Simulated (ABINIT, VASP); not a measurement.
The input files of a VASP run:

**POSCAR**
```
Al2Pd
4.1712720
  0.0000000000   0.7071068489   0.7071068489
  0.7071068489   0.0000000000   0.7071068489
  0.7071068489   0.7071068489   0.0000000000
Al Pd
2 1
Cartesian
  0.3535534245   0.3535534245   0.3535534245
  1.0606602734   1.0606602734   1.0606602734
  0.0000000000   0.0000000000   0.0000000000
```

INCAR:
```
! general
SYSTEM  = Al2Pd
PREC    = Accurate
ENCUT   = 300   ! plane-wave cut-off (eV)
LREAL   = .FALSE.   ! projection in real space or not
LASPH   = .TRUE.

! electronic loop
EDIFF   = 1E-6   ! SCF stop (eV)
NELM    = 100   ! most electronic steps
ALGO    = Normal
LMAXMIX = 4   ! l cut-off of mixed one-centre charges

! smearing
ISMEAR  = 0
SIGMA   = 0.136

! functional
GGA     = PS   ! PBEsol

! ions
ISIF    = 2

! output
LWAVE   = .FALSE.
LCHARG  = .FALSE.
```

### KPOINTS
```
Automatic mesh
0
Gamma
7 7 7
0 0 0
```

POTCAR, in this order: Al Pd (PBE.64 set). Program: vasp_std.

Translate it to ABINIT.

One input that does it (PBEsol, PAW (JTH v2.0 PBE PAW, files made for PBE)):
```
# Al2Pd, JTH v2.0 PBE PAW
pp_dirpath "./"
pseudos "Al.GGA_PBE-JTH.xml, Pd.GGA_PBE-JTH.xml"
acell 7.8825624266 7.8825624266 7.8825624266
rprim
         0.0000000000    0.7071067812    0.7071067812
         0.7071067812   -0.0000000000    0.7071067812
         0.7071067812    0.7071067812   -0.0000000000
natom 3
ntypat 2
znucl 13 46
typat 1 1 2
xcart
         1.4747675000    1.4747675000    1.4747675000
         4.4243025000    4.4243025000    4.4243025000
         0.0000000000    0.0000000000    0.0000000000
      Angstrom
ecut 24
pawecutdg 48
pawxcdev 0
ixc -116133
occopt 7
tsmear 0.136 eV
nband 17
kptopt 1
ngkpt 7 7 7
nshiftk 1
shiftk 0 0 0
nstep 60
tolvrs 1.0e-11
prtwf 0
prtden 0
enunit 1
```
The two runs describe the same crystal, functional and task. Each code takes its own potentials, basis and convergence tests.

The structure comes from a computed database's Al2Pd entry; how it stands against other phases isn't given here. The cell was not relaxed at this level, and it may have been scaled.
